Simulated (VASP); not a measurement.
OSZICAR of a VASP run on WSi2 (MoSi2 type):

File OSZICAR:
```
       N       E                     dE             d eps       ncg     rms          rms(c)
DAV:   1     0.305225883038E+02    0.30523E+02   -0.60689E+03  6184   0.110E+03
DAV:   2    -0.229138387312E+02   -0.53436E+02   -0.49880E+02  7791   0.207E+02
DAV:   3    -0.257427514048E+02   -0.28289E+01   -0.27118E+01  8851   0.386E+01
DAV:   4    -0.257983848464E+02   -0.55633E-01   -0.55270E-01  8608   0.514E+00
DAV:   5    -0.257993357331E+02   -0.95089E-03   -0.94983E-03  8531   0.544E-01    0.242E+01
DAV:   6    -0.249960768748E+02    0.80326E+00   -0.36959E+00  9425   0.119E+01    0.953E+00
DAV:   7    -0.248886817430E+02    0.10740E+00   -0.29026E-01  7252   0.378E+00    0.527E+00
DAV:   8    -0.248606045186E+02    0.28077E-01   -0.47990E-02  7967   0.167E+00    0.495E-01
DAV:   9    -0.248603735480E+02    0.23097E-03   -0.30712E-03  8828   0.419E-01    0.260E-01
DAV:  10    -0.248603664196E+02    0.71283E-05   -0.66352E-04  8224   0.170E-01    0.553E-02
DAV:  11    -0.248603444879E+02    0.21932E-04   -0.12742E-04  8720   0.814E-02    0.184E-02
DAV:  12    -0.248603449505E+02   -0.46263E-06   -0.41176E-06  7227   0.178E-02
   1 F= -.24860345E+02 E0= -.24860358E+02  d E =0.384666E-04
```

Problem. Which electronic solver shows in the log?

Solution. It is blocked Davidson (ALGO = Normal, or the opening steps of other solvers). The INCAR had ALGO = Normal.

Problem. Can the final energy be trusted as converged?

Solution. Self-consistency was reached. It stopped with EDIFF = 1E-6, NELM = 100 (PBE GGA, plane waves, VASP's PBE PAW potentials (set 64)).

The compound is WSi2 in the MoSi2 type structure. The cell is distorted on purpose: it is slightly strained and the W atom is shifted off its ideal site, which lowers the symmetry to Imm2. It was not relaxed, so the energy is not that of the equilibrium crystal. The run is one of a series of settings (ENCUT = 520, POTCAR Si W (PBE.64 set) against the base run), some of them coarse on purpose.
